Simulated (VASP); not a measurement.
Level of theory: LDA (Ceperley-Alder, Perdew-Zunger), VASP's LDA PAW potentials (set 64) (plane waves; VASP).

Input for VASP

### KPOINTS
```
Automatic mesh
0
Gamma
12 12 12
0 0 0
```

**POSCAR**
```
Ba
1
   -2.5150200000     2.5150200000     2.5150200000
    2.5150200000    -2.5150200000     2.5150200000
    2.5150200000     2.5150200000    -2.5150200000
Ba
1
Direct
  0.0000000000   0.0000000000   0.0000000000
```

**INCAR**
```
! general
SYSTEM  = Ba
PREC    = Accurate
ENCUT   = 300
LREAL   = .False.
LASPH   = .True.

! electronic loop
EDIFF   = 1E-6
NELM    = 100
ALGO    = Normal
LMAXMIX = 4

! smearing
ISMEAR  = 0
SIGMA   = 0.1

! ions
ISIF    = 2

! output
LWAVE   = .False.
LCHARG  = .False.
```

POTCAR, in this order: Ba_sv (LDA.64 set). Program: vasp_std.

The resulting files:

### OUTCAR
```
 ion  position               nearest neighbor table
   1  0.000  0.000  0.000-
  LATTYP: Found a body centered cubic cell.
 ALAT       =     5.0300400000
 Subroutine PRICEL returns:
 Original cell was already a primitive cell.
 Subroutine GETGRP returns: Found 48 space group operations
The static configuration has the point symmetry O_h .
The dynamic configuration has the point symmetry O_h .
 Subroutine INISYM returns: Found 48 space group operations
 Subroutine IBZKPT returns following result:
 Found     72 irreducible k-points:

 Following reciprocal coordinates:
            Coordinates               Weight
  0.000000  0.000000  0.000000      1.000000
  0.083333  0.000000  0.000000     12.000000
  0.166667  0.000000  0.000000     12.000000
  0.250000  0.000000  0.000000     12.000000
  0.333333  0.000000  0.000000     12.000000
  0.416667  0.000000  0.000000     12.000000
  0.500000  0.000000  0.000000      6.000000
  0.083333  0.083333  0.000000     24.000000
  0.166667  0.083333  0.000000     48.000000
  0.250000  0.083333  0.000000     48.000000
...
```

OSZICAR:
```
       N       E                     dE             d eps       ncg     rms          rms(c)
DAV:   1     0.399589421739E+02    0.39959E+02   -0.33259E+03  1320   0.593E+02
DAV:   2    -0.636657618795E+00   -0.40596E+02   -0.40117E+02  1479   0.129E+02
DAV:   3    -0.218833113061E+01   -0.15517E+01   -0.15269E+01  1813   0.267E+01
DAV:   4    -0.221488808135E+01   -0.26557E-01   -0.26539E-01  1975   0.302E+00
DAV:   5    -0.221501528100E+01   -0.12720E-03   -0.12716E-03  1914   0.154E-01    0.168E+00
DAV:   6    -0.221161235513E+01    0.34029E-02   -0.28828E-03  1763   0.606E-01    0.992E-01
DAV:   7    -0.220968902927E+01    0.19233E-02   -0.59673E-03  1596   0.836E-01    0.412E-02
DAV:   8    -0.220975961186E+01   -0.70583E-04   -0.23450E-04  2081   0.979E-02    0.112E-02
DAV:   9    -0.220976189450E+01   -0.22826E-05   -0.30527E-06  1615   0.155E-02    0.595E-03
DAV:  10    -0.220976202944E+01   -0.13494E-06   -0.10520E-06  1051   0.746E-03
   1 F= -.22097620E+01 E0= -.22064741E+01  d E =-.657592E-02
```

**OUTCAR**
```
------------------------ aborting loop because EDIFF is reached ----------------------------------------
  FORCE on cell =-STRESS in cart. coord.  units (eV):
  Direction    XX          YY          ZZ          XY          YZ          ZX
  --------------------------------------------------------------------------------------
  Total       -0.5271461     -0.5271461     -0.5271461      0.0000000      0.0000000     -0.0000000
  in kB      -13.2726384    -13.2726384    -13.2726384      0.0000000      0.0000000     -0.0000000
  external PRESSURE =     -13.2726384 kB  Pullay stress =       0.0000000 kB
  volume of cell :       63.63
      direct lattice vectors                 reciprocal lattice vectors
    -2.515020000  2.515020000  2.515020000     0.000000000  0.198805576  0.198805576
     2.515020000 -2.515020000  2.515020000     0.198805576  0.000000000  0.198805576
     2.515020000  2.515020000 -2.515020000     0.198805576  0.198805576  0.000000000
 POSITION                                       TOTAL-FORCE (eV/Angst)
 -----------------------------------------------------------------------------------
      0.00000      0.00000      0.00000        -0.000000     -0.000000      0.000000
 -----------------------------------------------------------------------------------
    total drift:                                0.000000      0.000000      0.000000
  FREE ENERGIE OF THE ION-ELECTRON SYSTEM (eV)
  ---------------------------------------------------
  free  energy   TOTEN  =        -2.2097620294 eV

  energy  without entropy=       -2.2031861095  energy(sigma->0) =       -2.20647407
```
(Selected blocks of OUTCAR.)

The structure is a typed Ba crystal (Im-3m). The cell was not relaxed at this level. The run is one of a series of settings (GGA removed, POTCAR Ba_sv (LDA.64 set) against the base run), some of them coarse on purpose.
